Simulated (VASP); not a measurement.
# BeTe (R3m) in VASP: further runs, part 2 of 2

VASP 6.6.1.

**3. Single point, PBEsol**

This run uses another cell than the first one, of 23.08 Å³/atom.

INCAR reads:

```
SYSTEM = BeTe
PREC     = Accurate       ! precision mode
ENCUT    = 520            ! plane-wave cutoff, eV
EDIFF    = 1E-7           ! SCF threshold, eV
ISMEAR   = 0              ! smearing method
SIGMA    = 0.01           ! smearing width, eV
LREAL    = .FALSE.        ! projectors in reciprocal space
LASPH    = .TRUE.         ! aspherical terms in the spheres
NELM     = 80             ! most SCF steps
ALGO     = Normal         ! electronic algorithm
ISIF     = 2              ! what is computed and relaxed
LWAVE    = .FALSE.        ! write WAVECAR
LCHARG   = .FALSE.        ! write CHGCAR
GGA      = PS             ! functional
NBANDS   = 21             ! bands
```

KPOINTS reads:

```
regular mesh
0
G
  6 6 4
  0 0 0
```

POSCAR reads:

```
BeTe
1.0
    4.0590000000      0.0000000000      0.0000000000
   -2.0295000000      3.5151971140      0.0000000000
    0.0000000000      0.0000000000      9.7060576643
Be Te
3 3
Direct
    0.0000000000      0.0000000000      0.0000000000
    0.3333333333      0.6666666667      0.3333333333
    0.6666666667      0.3333333333      0.6666666667
    0.0000000000      0.0000000000      0.2500000000
    0.3333333333      0.6666666667      0.5833333333
    0.6666666667      0.3333333333      0.9166666667
```

Potentials or basis: VASP PAW PBE potentials, release 64 (Be, Te).

Started as:

```sh
> cat potpaw_PBE.64/Be/POTCAR potpaw_PBE.64/Te/POTCAR > POTCAR
> mpirun -np 1 vasp_std > vasp.out
```

OUTCAR:

```text
SYSTEM = BeTe
   PREC = Accurate
   ENCUT = 520
   EDIFF = 1E-7
   ISMEAR = 0
   LREAL = .FALSE.
   LASPH = .TRUE.
   NELM = 80
   ISIF = 2
   GGA = PS

 ion  position               nearest neighbor table
   1  0.000  0.000  0.000-   4 2.43   6 2.48   6 2.48   6 2.48
   2  0.333  0.667  0.333-   5 2.43   4 2.48   4 2.48   4 2.48
   3  0.667  0.333  0.667-   6 2.43   5 2.48   5 2.48   5 2.48
   4  0.000  0.000  0.250-   1 2.43   2 2.48   2 2.48   2 2.48
   5  0.333  0.667  0.583-   2 2.43   3 2.48   3 2.48   3 2.48
   6  0.667  0.333  0.917-   3 2.43   1 2.48   1 2.48   1 2.48

  LATTYP: Found a hexagonal cell.
 ALAT       =     4.0590000000
 C/A-ratio  =     2.3912435734

  Lattice vectors:

 A1 = (   4.0590000000,   0.0000000000,   0.0000000000)
 A2 = (  -2.0295000000,   3.5151971140,   0.0000000000)
 A3 = (   0.0000000000,   0.0000000000,   9.7060576643)

Analysis of symmetry for initial positions (statically):
=====================================================================
 Subroutine PRICEL returns following result:

[... 194 lines left out ...]
 cond. band min:       6.5633439914   @ k =   0.5000  -0.0000   0.0000
 fundamental gap:      1.8731499791
 Fermi energy:         4.7717251767

 k-point     1 :       0.0000    0.0000    0.0000
  band No.  band energies     occupation
      1      -7.4788      2.00000
      2      -6.5682      2.00000
      3      -6.5682      2.00000
      4       0.3456      2.00000
      5       0.3456      2.00000
      6       3.6706      2.00000
[... 565 lines left out ...]
     20      11.2632      0.00000
     21      11.2633      0.00000

------------------------ aborting loop because EDIFF is reached ----------------------------------------

  FORCE on cell =-STRESS in cart. coord.  units (eV):
  Direction    XX          YY          ZZ          XY          YZ          ZX
  --------------------------------------------------------------------------------------
  -------------------------------------------------------------------------------------
  Total       -2.7869962     -2.7869962     -0.4911567      0.0000000      0.0000000      0.0000000
  in kB      -32.2429936    -32.2429936     -5.6822333      0.0000000      0.0000000      0.0000000
  external PRESSURE =     -23.3894068 kB  Pullay stress =       0.0000000 kB

 VOLUME and BASIS-vectors are now :
 -----------------------------------------------------------------------------
  energy-cutoff  :      520.00
  volume of cell :      138.49
      direct lattice vectors                 reciprocal lattice vectors
     4.059000000  0.000000000  0.000000000     0.246366100  0.142239534  0.000000000
    -2.029500000  3.515197114  0.000000000     0.000000000  0.284479068  0.000000000
     0.000000000  0.000000000  9.706057664     0.000000000  0.000000000  0.103028442

 POSITION                                       TOTAL-FORCE (eV/Angst)
 -----------------------------------------------------------------------------------
      0.00000      0.00000      0.00000        -0.000000     -0.000000     -0.123325
     -0.00000      2.34346      3.23535        -0.000000     -0.000000     -0.123325
      2.02950      1.17173      6.47071        -0.000000     -0.000000     -0.123325
      0.00000      0.00000      2.42651         0.000000      0.000000      0.123325
     -0.00000      2.34346      5.66187         0.000000      0.000000      0.123325
      2.02950      1.17173      8.89722         0.000000      0.000000      0.123325
 -----------------------------------------------------------------------------------
    total drift:                               -0.000000      0.000000      0.000647

  FREE ENERGIE OF THE ION-ELECTRON SYSTEM (eV)
  ---------------------------------------------------
  free  energy   TOTEN  =       -24.5767997036 eV

  energy  without entropy=      -24.5767997036  energy(sigma->0) =      -24.57679970
```

stdout:

```text
POSCAR found type information on POSCAR BeTe
 POSCAR found :  2 types and       6 ions
 scaLAPACK will be used
 -----------------------------------------------------------------------------
|                                                                             |
|                                                                             |
|     You enforced a specific xc type in the INCAR file but a different       |
|     I HOPE YOU KNOW WHAT YOU ARE DOING!                                     |
|                                                                             |
 -----------------------------------------------------------------------------

 LDA part: xc-table for (Slater+PW92), standard interpolation
 POSCAR, INCAR and KPOINTS ok, starting setup
 FFT: planning ... GRIDC
 FFT: planning ... GRID_SOFT
 FFT: planning ... GRID
 WAVECAR not read
 entering main loop
```

It took 2.2 min on 1 thread of Intel Xeon 8259CL, shared host; peak memory 0.27 GiB.

What came out:

| Item | Value |
| --- | --- |
| Free energy | -24.5768 eV |
| Pressure | -2.3 GPa |
| Largest force | 0.123 eV/Å |
| Band gap on the k mesh | 1.87 eV |

Forces on the atoms (eV/Å):
```
Be   0.000  0.000 -0.123
Be   0.000  0.000 -0.123
Be   0.000  0.000 -0.123
Te   0.000  0.000  0.123
Te   0.000  0.000  0.123
Te   0.000  0.000  0.123
```

Levels at points of the mesh, in eV from the valence-band top:
```
           k point  band 8  band 9  band 10  band 11  band 12  band 13  band 14  band 15  band 16  band 17
(0.00, 0.00, 0.00)   -1.02   -1.02    -0.07    -0.07     0.00     2.86     2.86     3.34     3.48     3.48
(0.50, 0.00, 0.00)   -2.51   -2.26    -2.26    -1.61    -1.61     1.87     2.62     3.29     3.29     5.12
(0.00, 0.00, 0.50)   -1.23   -0.47    -0.47    -0.47    -0.47     2.73     3.18     3.18     4.05     4.05
(0.50, 0.00, 0.50)   -3.12   -2.36    -2.36    -1.10    -1.09     2.40     2.40     2.95     4.10     4.10
```

Caveat: the PAW data sets were made with another functional, which shifts forces and pressure a little; spin-orbit coupling is left out, which moves the levels of the heavy elements.
